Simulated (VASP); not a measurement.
A convergence study with VASP on Cu$_{3}$Au (L1_2): one setting is varied, all else stays as given below, so the limit is that of these other settings.

```xyz
4
Lattice="3.7500 0.0000 0.0000 0.0000 3.7500 0.0000 0.0000 0.0000 3.7500" Properties=species:S:1:pos:R:3 pbc="T T T"
Cu     0.0000     1.8750     1.8750
Cu     1.8750     0.0000     1.8750
Cu     1.8750     1.8750     0.0000
Au     0.0000     0.0000     0.0000
```

Computed with PBE GGA, VASP's PBE PAW potentials (set 64) (plane waves; VASP). The tightest run used: 550 eV cut-off, 13×13×13 Monkhorst-Pack mesh, first-order Methfessel-Paxton smearing of 0.10 eV, potentials Cu Au.

```tsv
setting	E (eV/atom)	pressure (GPa)	irreducible k-points
1×1×1 mesh	-1.3071	47.37	1
2×2×2 mesh	-2.9412	10.45	1
3×3×3 mesh	-3.5088	7.25	4
4×4×4 mesh	-3.5831	6.00	4
5×5×5 mesh	-3.6105	3.94	10
6×6×6 mesh	-3.6344	3.64	10
```

### Question
These are the cheaper rows. Estimate the results at 13×13×13 mesh, and how far the last row shown lies from them.

### Answer

```csv
quantity,tightest run,last row shown is off by
E (eV/atom),-3.6430,0.0086
pressure (GPa),4.18,-0.54
```

The compound is Cu3Au in the L1_2 structure. The cell was not relaxed at this level.
